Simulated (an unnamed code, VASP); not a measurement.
# WS2 (2H-WS2 monolayer) in two plane-wave programs

One calculation is typed for both programs; each brings its own data sets. How far apart do they land? Of the first pair: The structure shown is the start of the unnamed-code relaxation below; VASP solves that cell, so the two are compared at the walk's first step.

Main program and level: unnamed code; plane waves, with VASP 6.6.1 beside it; PBE with D3(BJ).

### 1. Starting point

The cell holds 3 atoms: 2 S and 1 W. Its edges and angles: a = 3.180 Å, b = 3.180 Å, c = 37.976 Å, α = 90.0°, β = 90.0°, γ = 120.0°. Vacuum lies along c.

### 2. The unnamed code: relaxation, PBE with D3(BJ)

The unnamed code runs on its PAW soft_1 files.

The two programs are compared at the cell with which this relaxation starts, whose forces are those of its first step.

The input, input.yaml:

```yaml
crystal:
  lattice:
    - [3.18, 0.0, 0.0]
    - [-1.59, 2.753960784, 0.0]
    - [0.0, 0.0, 37.9756202327]
  atoms:
    - { symbol: S, position: [0.3333333333, 0.6666666667, 0.4542387957] }
    - { symbol: W, position: [0.0, 0.0, 0.5] }
    - { symbol: S, position: [0.3333333333, 0.6666666667, 0.5457612043] }
  periodic: [true, true, false]
kpoints:
  mp_grid: { grid: [12, 12, 1] }
hamiltonian:
  xc: pbe
  dispersion: d3bj
  pseudopotentials: { kind: paw, paw: { folder: soft_1 } }
scf:
  occupations: { method: fermi_dirac, width: 0.05 }
  convergence: { dr2_threshold: 1.0e-09 }
relax:
  f_tol: 0.004
  max_steps: 90
  cell: {}
output:
  write_potential: true
  write_density: true
  volumetric_format: npy
```

Run with:

```sh
$ dft run input.yaml --threads 2 --pin off --max-ram 3072MiB --backend cpu --events-out ev --progress --plain --runs-dir out
```

Numbers of over 12 decimals in the logs are rounded to 6 here.

What it wrote:

```text
Warning: relax.cell: scf.convergence.dr2_threshold = 1e-9 eV is looser than the 1.65205205769e-10 eV advised for a relaxation that steers and ends on the stress (1e-10 eV for each atom of the cell: 3, times the square of relax.cell.stress_2d_tol = 0.05 N/m over 13.5 Å (the atoms' height at the walk's start and 5 Å past either face), 3.710e-2 GPa, over a crystal's default 0.05). What an SCF threshold leaves in a stress goes as its square root, and in the free energy as the threshold itself, and one threshold admits the most on a small cell: [figures from the program's tests cut] Set scf.convergence.dr2_threshold to 1.65205205769e-10 eV or tighter. [rest of the remark cut]
Engine: dft, aarch64-unknown-linux-gnu
Pseudopotentials: kind: paw
Pseudopotential: S, paw, valence charge 6, recommended cutoff 420 eV (normal), soft_1/S.paw
Pseudopotential: W, paw, valence charge 14, recommended cutoff 420 eV (normal), soft_1/W.paw
Functional definition: PBE
  parameter kappa = 0.804
  parameter beta = 0.066725
  exchange = pbe_x(kappa = kappa, mu = beta*pi^2/3)
  correlation = pbe_c(beta = beta)
Crystal: 3 atoms, lattice volume = 332.575 Å³
Basis set: ecut = 420 eV, 6523 PW (Γ), exchange–correlation on 48×48×512 points (8 copies of the dense FFT grid, shifted against one another)
Bands: 17, of which v1, the nominal top of the filled ones, is band 13 counted from 1 (12 counted from 0)
Symmetry: 12 space group operations
Space group: P-6m2 (ITA 187), of the structure as read, at distance tolerance 6.9e-5 Å
k-points: 19 of 144 (time reversal used)
Non-local potential: S, projectors of the file, l = 0: 2, l = 1: 2, l = 2: 1
Non-local potential: W, projectors of the file, l = 0: 3, l = 1: 2, l = 2: 2, l = 3: 1
PAW form: soft (Blöchl's): semilocal exchange-correlation on the pseudo side does not see the compensation charge
PAW one-centre angular grid: S, 110 points (default); XC on 64 Gauss nodes
PAW one-centre angular grid: W, 590 points (default); XC on 64 Gauss nodes
Initial density: superposition of atomic densities (neutral atoms: chi_scale 0, normalization atom)
Initial wavefunctions: pseudopotential atomic-orbital guess
Functional: x = pbe(κ = 0.804, μ = 0.219515), c = pbe(β = 0.066725)
SCF iter   1: F=—  HF=-12193.397415 eV  |F-HF|=—  |Δ(HF+E_count)|=         —  Δρ=1.92e-2  dr2=1.57e0  ethr=3.10e-3  ⟨swp⟩=18.8  Hψ=3683  notcnv=0
preconditioner: auto → Resta (q_TF=auto, 1.784 Å⁻¹)  ε∞=2.1  [insulator: Δε(μ)=1.439 eV  Ē_g=8.381 eV  σ=0.050 eV  W_gap=1.00  n_scr=20 (ndim 8)  ℏωp=8.6 eV  f_vac=0.797  D(μ)=0.00/eV (n_scr^D=0)  ε∞_Penn≈2.1  vacuum switching on, ρ_ref=5.1e-3 e/Å³]
SCF iter   2: F=—  HF=-12193.110569 eV  |F-HF|=—  |Δ(HF+E_count)|=   2.87e-1  Δρ=1.01e-2  dr2=1.11e0  ethr=3.10e-3  ⟨swp⟩=4.5  Hψ=1011  notcnv=0
SCF iter   3: F=—  HF=-12193.019552 eV  |F-HF|=—  |Δ(HF+E_count)|=   9.10e-2  Δρ=7.77e-3  dr2=4.04e-1  ethr=3.10e-3  ⟨swp⟩=3.7  Hψ=702  notcnv=0
SCF iter   4: F=—  HF=-12192.972912 eV  |F-HF|=—  |Δ(HF+E_count)|=   4.66e-2  Δρ=3.89e-3  dr2=8.29e-2  ethr=1.55e-3  ⟨swp⟩=2.1  Hψ=593  notcnv=0
SCF iter   5: F=—  HF=-12192.963084 eV  |F-HF|=—  |Δ(HF+E_count)|=   9.83e-3  Δρ=5.65e-4  dr2=9.13e-4  ethr=3.19e-4  ⟨swp⟩=3.3  Hψ=654  notcnv=0
SCF iter   6: F=—  HF=-12192.963591 eV  |F-HF|=—  |Δ(HF+E_count)|=   5.08e-4  Δρ=2.18e-4  dr2=8.92e-5  ethr=3.51e-6  ⟨swp⟩=3.9  Hψ=784  notcnv=0
SCF iter   7: F=—  HF=-12192.963594 eV  |F-HF|=—  |Δ(HF+E_count)|=   2.94e-6  Δρ=1.63e-4  dr2=8.06e-5  ethr=3.43e-7  ⟨swp⟩=3.2  Hψ=731  notcnv=0
SCF iter   8: F=—  HF=-12192.963573 eV  |F-HF|=—  |Δ(HF+E_count)|=   2.07e-5  Δρ=9.87e-5  dr2=3.03e-5  ethr=3.10e-7  ⟨swp⟩=1.8  Hψ=474  notcnv=0
SCF iter   9: F=—  HF=-12192.963571 eV  |F-HF|=—  |Δ(HF+E_count)|=   2.37e-6  Δρ=1.64e-5  dr2=9.14e-7  ethr=1.17e-7  ⟨swp⟩=3.0  Hψ=663  notcnv=0
SCF iter  10: F=—  HF=-12192.963567 eV  |F-HF|=—  |Δ(HF+E_count)|=   3.74e-6  Δρ=1.17e-5  dr2=4.57e-7  ethr=3.52e-9  ⟨swp⟩=3.2  Hψ=594  notcnv=0
SCF iter  11: F=—  HF=-12192.963567 eV  |F-HF|=—  |Δ(HF+E_count)|=   1.41e-7  Δρ=6.54e-7  dr2=1.80e-9  ethr=1.76e-9  ⟨swp⟩=2.4  Hψ=586  notcnv=0
SCF iter  12: F=-12192.963567 eV  HF=-12192.963567 eV  |F-HF|=1.27e-10  |Δ(HF+E_count)|=   3.52e-9  Δρ=3.42e-7  dr2=5.47e-10  ethr=3.85e-12  ⟨swp⟩=15.5  Hψ=3401  notcnv=0
SCF 1 converged in 12 iterations: F = -12192.963567 eV  dr2 = 5.47e-10
[...]
SCF iter   4: F=—  HF=-12193.455700 eV  |F-HF|=—  |Δ(HF+E_count)|=   5.93e-5  Δρ=1.66e-5  dr2=6.41e-7  ethr=7.21e-8  ⟨swp⟩=3.5  Hψ=675  notcnv=0
SCF iter   5: F=—  HF=-12193.455704 eV  |F-HF|=—  |Δ(HF+E_count)|=   4.54e-6  Δρ=3.09e-6  dr2=2.46e-8  ethr=2.47e-9  ⟨swp⟩=3.2  Hψ=739  notcnv=0
SCF iter   6: F=—  HF=-12193.455704 eV  |F-HF|=—  |Δ(HF+E_count)|=  6.09e-10  Δρ=5.85e-7  dr2=1.78e-9  ethr=9.48e-11  ⟨swp⟩=3.7  Hψ=750  notcnv=0
SCF iter   7: F=-12193.455704 eV  HF=-12193.455704 eV  |F-HF|=5.46e-12  |Δ(HF+E_count)|=  3.93e-10  Δρ=2.09e-7  dr2=1.44e-10  ethr=3.85e-12  ⟨swp⟩=13.1  Hψ=2688  notcnv=0
SCF 4 converged in 7 iterations: F = -12193.455704 eV  dr2 = 1.44e-10
relax step   4: F+E_penalty+E_count = -12193.45570411 eV  Δ(F+E_penalty+E_count) = -9.553e-4 eV  max|allowed force component| = 4.616e-3 eV/Å  Δτ_max = 0.0066 Å  P = -0.005 N/m  Ω = 328.283 Å³  energy of the carried Pulay correction = +1.728e-4 eV  fix = [c, alpha, beta]  reactions: c -0.000 N/m  (7 SCF iters, accepted)
[...]
relax step   5: F+E_penalty+E_count = -12193.45570448 eV  Δ(F+E_penalty+E_count) = -3.672e-7 eV  max|allowed force component| = 4.003e-5 eV/Å  Δτ_max = 0.0003 Å  P = -0.000 N/m  Ω = 328.302 Å³  energy of the carried Pulay correction = +1.720e-4 eV  fix = [c, alpha, beta]  reactions: c -0.000 N/m  (5 SCF iters, accepted)
[...]
relax step   6: F+E_penalty+E_count = -12193.45551312 eV  Δ(F+E_penalty+E_count) = +1.914e-4 eV  max|allowed force component| = 1.409e-4 eV/Å  Δτ_max = 0.0000 Å  P = +0.003 N/m  Ω = 328.302 Å³  fix = [c, alpha, beta]  reactions: c +0.000 N/m  stress off target by 3.41e-3 N/m on what of the cell is left free  SCF on the basis re-selected at this cell (its energy is not comparable with the rows above)  (4 SCF iters)
basis re-selected at this cell: Δ(F+E_penalty+E_count) = +1.914e-4 eV, ΔP = +0.004 N/m vs the last step (what re-selecting the basis moved, of the pressure what is left beyond the Pulay correction that the steps carried, after the strain that the cell walked since its last selection, with what the two solves' SCF thresholds leave and, on support functions, any second-order correction that the steps lacked; it is no m [...]
WARN: The output density's exchange-correlation potential varies sharply where the density is thin. Do not read a vacuum level from v_tot or v_xc, or from such a field of the output density. On a cell that repeats whose density bears no net charge and no dipole along the vacuum's axis use v_es (v_loc + v_h of the components); under efield.dipole_correction with no amplitude use v_es + v_field, which holds any externa [...]
SCF converged after 4 iterations
Free energy (F): -12193.455513 eV
Harris-Foulkes:  -12193.455513 eV  (|F-HF|=1.05e-9)
Internal energy: -12193.455513 eV  (E = F + TS)
E sigma→0 (E₀):  -12193.455513 eV
Fermi energy:    -4.735589 eV
--- Per-component energies (eV) ---
  E_band       = -622.089208
  E_kinetic    = 634.173866
  E_local      = -58527.867641  (includes V_loc(G=0)·N_el)
  E_nonlocal   = 43.789101
  E_hartree    = 28903.193557
  E_xc         = -445.882737
  E_vxc        = -397.325025  (∫ρ·V_xc dr)
  E_paw        = -9794.688263  (= ΣΔE_a)
  E_vpaw       = -181.247362  (= ΣTr[D̂ρ^β])
  E_aug_tail   = 0.000155  (compensation charges beyond the density's cutoff)
  E_ewald      = 26994.756005
  E_disp       = -0.929556  (pairwise vdW)
  E_smearing   = -0.000000  (= −TS)
  E_closure    = -0.000000  (closes the sum)
  Σ components = -12193.455513   (vs F -12193.455513, Δ=0.00e0)
--- Forces (eV/Å), atoms counted from 1 ---
  atom   1  S     -0.00000000     0.00000000    -0.00014091
  atom   2  W      0.00000000    -0.00000000     0.00000000
  atom   3  S     -0.00000000     0.00000000     0.00014091
  max |Σ_I F_I| component: 2.13e-16 eV/Å
--- 2D stress c σ (N/m, compression-positive) ---
        0.003409      -0.000000       0.000000
       -0.000000       0.003409       0.000000
        0.000000       0.000000       0.000000
  P = ½ c Tr σ = 0.0034 N/m
--- Band table (eV; the first three rows and the last of 19) ---
  k-point 0: bands = [... 9 lower, -7.8798, -7.2530, -7.2530, -5.8176, -2.7454, -2.7454, -2.6138, -2.6138]
  k-point 1: bands = [... 9 lower, -8.2498, -7.4378, -7.0917, -5.8667, -2.9109, -2.8478, -2.7179, -2.5291]
  k-point 2: bands = [... 9 lower, -8.0676, -7.8678, -7.1092, -6.1090, -3.3424, -2.9408, -2.8361, -2.0356]
  k-point 18: bands = [... 9 lower, -9.5818, -8.9741, -8.1156, -5.6852, -3.7647, -2.3912, -1.6121, -0.0436]
--- Relaxed structure (5 steps of the walk, 5 accepted, 1 SCFs on fresh bases) ---
  F+E_penalty+E_count = -12193.45551312 eV   max|allowed force component| = 1.409e-4 eV/Å   (the final SCF, on the basis selected at the relaxed cell)
  cell:  # Å, volume = 328.3021 Å³
    - [3.159505, 7.584582600962333e-19, 0]
    - [-1.579753, 2.736212, 0]
    - [0, 0, 37.9756202327]
  atoms:
    - { symbol: S, position: [0.333333, 0.666667, 0.458498] }
    - { symbol: W, position: [0, -2.8783559898885975e-17, 0.5] }
    - { symbol: S, position: [0.333333, 0.666667, 0.541502] }
```

Elapsed: 27 s, on 2 threads of Arm Neoverse V2, shared host; peak memory 0.52 GiB.

In the SCF lines HF is the Harris–Foulkes energy and dr2 the Hartree energy of the density residual, in eV; the loop may stop once dr2 is under the threshold and the program's other checks hold. Hψ counts applications of the Hamiltonian.

### 3. VASP: single point, PBE with D3(BJ), start cell, pair 1

The same cell, functional, mesh and smearing now go to VASP, with its own data sets.

Lines of VASP's logs that name or quote its potential files are left out.

The input, INCAR:

```
SYSTEM = WS2
PREC = Accurate
ENCUT = 520
EDIFF = 1E-06
NELM = 120
ISMEAR = -1
SIGMA = 0.05
LREAL = .FALSE.
ALGO = Normal
GGA = PE
IVDW = 12
NBANDS = 15
LASPH = .TRUE.
LORBIT = 11
LWAVE = .FALSE.
LCHARG = .FALSE.
ISIF = 2
LDIPOL = .TRUE.
IDIPOL = 3
DIPOL = 0.5 0.5 0.5
LVHAR = .TRUE.
GGA_COMPAT = .FALSE.
EFERMI = MIDGAP
NELMDL = -8
```

The input, POSCAR:

```
WS2
1.0
    3.1800000000      0.0000000000      0.0000000000
   -1.5900000000      2.7539610000      0.0000000000
    0.0000000000      0.0000000000     37.9756200000
S W
2 1
Direct
    0.3333333333      0.6666666667      0.4542387985
    0.3333333333      0.6666666667      0.5457612015
    0.0000000000      0.0000000000      0.5000000000
```

The input, KPOINTS:

```
Automatic mesh
0
Gamma
12 12 1
0 0 0
```

The projector-augmented-wave data sets are S and W (PBE family, release 64).

Run with:

```sh
$ mpirun -np 1 vasp_std
```

What it wrote:

```text
[banner, memory and clock lines left out]
running    1 mpi-ranks, on    1 nodes
 distrk:  each k-point on    1 cores,    1 groups
 distr:  one band on    1 cores,    1 groups

 POSCAR found type information on POSCAR S W
 POSCAR found :  2 types and       3 ions
 LDA part: xc-table for (Slater+PW92), standard interpolation
 POSCAR, INCAR and KPOINTS ok, starting setup
 FFT: planning ... GRIDC
 FFT: planning ... GRID_SOFT
 FFT: planning ... GRID
 WAVECAR not read
 entering main loop
       N       E                     dE             d eps       ncg     rms          rms(c)
DAV:   1     0.136966207173E+03    0.13697E+03   -0.53224E+03   570   0.814E+02
DAV:   2    -0.471852204529E+01   -0.14168E+03   -0.12663E+03  1019   0.142E+02
DAV:   3    -0.244454888092E+02   -0.19727E+02   -0.19107E+02   823   0.712E+01
DAV:   4    -0.249349404428E+02   -0.48945E+00   -0.47927E+00   732   0.135E+01
DAV:   5    -0.249489093659E+02   -0.13969E-01   -0.13773E-01   788   0.215E+00
DAV:   6    -0.249494540363E+02   -0.54467E-03   -0.54383E-03   776   0.439E-01
DAV:   7    -0.249494827353E+02   -0.28699E-04   -0.28699E-04   825   0.930E-02
DAV:   8    -0.249494838836E+02   -0.11483E-05   -0.11480E-05   743   0.195E-02    0.222E+01
DAV:   9    -0.236636794690E+02    0.12858E+01   -0.44837E+00   853   0.159E+01    0.952E+00
DAV:  10    -0.235455886322E+02    0.11809E+00   -0.29696E+00   782   0.136E+01    0.621E+00
DAV:  11    -0.232423085884E+02    0.30328E+00   -0.44960E-01   726   0.592E+00    0.917E-01
DAV:  12    -0.232459912574E+02   -0.36827E-02   -0.72064E-02   773   0.179E+00    0.419E-01
DAV:  13    -0.232428909744E+02    0.31003E-02   -0.56525E-03   794   0.612E-01    0.161E-01
DAV:  14    -0.232422951997E+02    0.59577E-03   -0.13123E-03   766   0.231E-01    0.436E-02
[...]
DAV:  20    -0.232423765873E+02   -0.44411E-04   -0.17818E-06   672   0.542E-03    0.439E-03
DAV:  21    -0.232424038266E+02   -0.27239E-04   -0.79448E-07   555   0.375E-03    0.244E-03
DAV:  22    -0.232424164583E+02   -0.12632E-04   -0.52322E-07   588   0.304E-03    0.101E-03
DAV:  23    -0.232424272730E+02   -0.10815E-04   -0.25247E-07   538   0.229E-03    0.144E-03
DAV:  24    -0.232424294529E+02   -0.21799E-05   -0.34892E-08   600   0.948E-04    0.559E-04
DAV:  25    -0.232424346693E+02   -0.52164E-05   -0.19806E-07   530   0.191E-03    0.343E-04
DAV:  26    -0.232424358484E+02   -0.11791E-05   -0.40557E-08   579   0.102E-03    0.824E-04
DAV:  27    -0.232424359515E+02   -0.10313E-06   -0.42230E-09   586   0.428E-04
   1 F= -.24127516E+02 E0= -.24127516E+02  d E =-.702898E-07
```

[end of part 1 of 2]

[Lines on the potential files, build, host, timing and source positions are cut from VASP's logs without a mark.]

[Logs are printed without paths, hosts, clocks, repeated set-up lines and the standing remarks that a program may print on its own settings, such as how far it seeks lower states.]

[Hosts, paths, dates, database ids (printed as entryN), source tags and the programs' standing remarks are cut or masked in the printed files.]

[VASP runs that did not converge can be left out without a line of their own.]
